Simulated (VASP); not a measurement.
Given:

```
TiS2
1.0
    1.70500    -2.95315     0.00000
    1.70500     2.95315     0.00000
    0.00000     0.00000     5.70000
Ti S
1 2
Direct
  0.00000   0.00000   0.00000
  0.33333   0.66667   0.25000
  0.66667   0.33333   0.75000
```
Cell charge +0.5.

Method: PBE GGA, VASP's PBE PAW potentials (set 64) (plane waves; VASP). Settings: NELECT = 23.5, 400 eV cut-off, 9×9×5 Γ-centred mesh, Gaussian smearing of 0.050 eV, potentials Ti_sv S.

The cell is charged, with a uniform compensating background.

Give the stress tensor in GPa (positive for a compressed cell).

```
-14.67    0.00    0.00
  0.00  -14.67    0.00
  0.00    0.00  -16.18
```
The pressure is its mean diagonal, -15.17 GPa.

The compound is TiS2 in the 1T layered structure. The cell was not relaxed at this level. The run is one of a series of settings (ISMEAR = 0, NELECT = 23.5, SIGMA = 0.05 against the base run), some of them coarse on purpose.
